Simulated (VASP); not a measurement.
Computed with PBE GGA + U (Dudarev), VASP's PBE PAW potentials (set 64) (plane waves; VASP).

Input for VASP

**INCAR**
```
SYSTEM = Sr(ZnSb)2
PREC = Accurate
ENCUT = 400
EDIFF = 1E-6
NELM = 100
ALGO = Normal
LREAL = .FALSE.
LASPH = .TRUE.
ISMEAR = 1
SIGMA = 0.1
GGA = PE
LMAXMIX = 4
LWAVE = .FALSE.
LCHARG = .FALSE.
ISIF = 2
LDAU = .TRUE.
LDAUTYPE = 2
LDAUL = -1 2 -1
LDAUU = 0 3.0 0
LDAUJ = 0 0 0
LDAUPRINT = 1
LORBIT = 10
```

**KPOINTS**
```
Automatic mesh
0
Gamma
7 7 4
0 0 0
```

POSCAR:
```
Sr(ZnSb)2
1
    4.5128600000     0.0000000000     0.0000000000
   -2.2564300000     3.9082510000     0.0000000000
    0.0000000000     0.0000000000     7.7399000000
Sr Zn Sb
1 2 2
Direct
  0.0000000000   0.0000000000   0.0000000000
  0.6666670000   0.3333330000   0.3661500000
  0.3333330000   0.6666670000   0.6338500000
  0.3333330000   0.6666670000   0.2720300000
  0.6666670000   0.3333330000   0.7279700000
```

POTCAR, in this order: Sr_sv Zn Sb (PBE.64 set). Program: vasp_std.

The resulting files:

File OSZICAR:
```
       N       E                     dE             d eps       ncg     rms          rms(c)
DAV:   1     0.262425030624E+03    0.26243E+03   -0.17106E+04  1456   0.144E+03
DAV:   2     0.950394656229E+01   -0.25292E+03   -0.24904E+03  1518   0.334E+02
DAV:   3    -0.136988436144E+02   -0.23203E+02   -0.22843E+02  1700   0.107E+02
DAV:   4    -0.144327604780E+02   -0.73392E+00   -0.73277E+00  2494   0.151E+01
DAV:   5    -0.144389625581E+02   -0.62021E-02   -0.61992E-02  1820   0.134E+00    0.177E+01
DAV:   6    -0.139052003062E+02    0.53376E+00   -0.22910E+00  1766   0.208E+01    0.953E+00
DAV:   7    -0.138906760978E+02    0.14524E-01   -0.76464E-01  1598   0.609E+00    0.217E+00
DAV:   8    -0.138914525618E+02   -0.77646E-03   -0.29316E-02  1866   0.142E+00    0.703E-01
DAV:   9    -0.138906471569E+02    0.80540E-03   -0.10932E-02  1610   0.628E-01    0.177E-01
DAV:  10    -0.138908659258E+02   -0.21877E-03   -0.12872E-03  1620   0.161E-01    0.489E-02
DAV:  11    -0.138909451428E+02   -0.79217E-04   -0.12390E-04  2242   0.640E-02    0.226E-02
DAV:  12    -0.138909895812E+02   -0.44438E-04   -0.49986E-05  1544   0.318E-02    0.721E-03
DAV:  13    -0.138909939293E+02   -0.43481E-05   -0.44814E-06  1346   0.115E-02    0.447E-03
DAV:  14    -0.138909948067E+02   -0.87738E-06   -0.18260E-06  1146   0.596E-03
   1 F= -.13890995E+02 E0= -.13891036E+02  d E =0.124467E-03
```

File OUTCAR:
```
------------------------ aborting loop because EDIFF is reached ----------------------------------------
  FORCE on cell =-STRESS in cart. coord.  units (eV):
  Direction    XX          YY          ZZ          XY          YZ          ZX
  --------------------------------------------------------------------------------------
  Total        0.9606702      0.9606700      0.4081293     -0.0000000      0.0000000      0.0000000
  in kB       11.2749664     11.2749641      4.7900346     -0.0000000      0.0000000      0.0000000
  external PRESSURE =       9.1133217 kB  Pullay stress =       0.0000000 kB
  volume of cell :      136.51
      direct lattice vectors                 reciprocal lattice vectors
     4.512860000  0.000000000  0.000000000     0.221588970  0.127934465  0.000000000
    -2.256430000  3.908251000  0.000000000     0.000000000  0.255868930  0.000000000
     0.000000000  0.000000000  7.739900000     0.000000000  0.000000000  0.129200636
 POSITION                                       TOTAL-FORCE (eV/Angst)
 -----------------------------------------------------------------------------------
      0.00000      0.00000      0.00000         0.000000      0.000000     -0.000000
      2.25643      1.30275      2.83396        -0.000000      0.000000      0.012644
     -0.00000      2.60550      4.90594         0.000000     -0.000000     -0.012644
     -0.00000      2.60550      2.10548         0.000000     -0.000000     -0.082632
      2.25643      1.30275      5.63442        -0.000000      0.000000      0.082632
 -----------------------------------------------------------------------------------
    total drift:                                0.000000      0.000000      0.000000
  FREE ENERGIE OF THE ION-ELECTRON SYSTEM (eV)
  ---------------------------------------------------
  free  energy   TOTEN  =       -13.8909948067 eV

  energy  without entropy=      -13.8911192742  energy(sigma->0) =      -13.89103630

 total charge

# of ion       s       p       d       tot
------------------------------------------
    1        2.013   5.759   0.215   7.987
    2        0.556   0.389   9.792  10.736
    3        0.556   0.389   9.792  10.736
    4        1.115   1.397   0.017   2.529
    5        1.115   1.397   0.017   2.529
--------------------------------------------------
tot          5.354   9.331  19.833  34.518
```
(Selected blocks of OUTCAR.)

The structure comes from a computed database's SrZn2Sb2 entry (P-3m1); how it stands against other phases isn't given here. The cell was not relaxed at this level. The run is one of a series of settings (LDAU = .TRUE., LDAUJ = 0 0 0, LDAUL = -1 2 -1, LDAUTYPE = 2, LDAUU = 0 3.0 0 against the base run), some of them coarse on purpose.
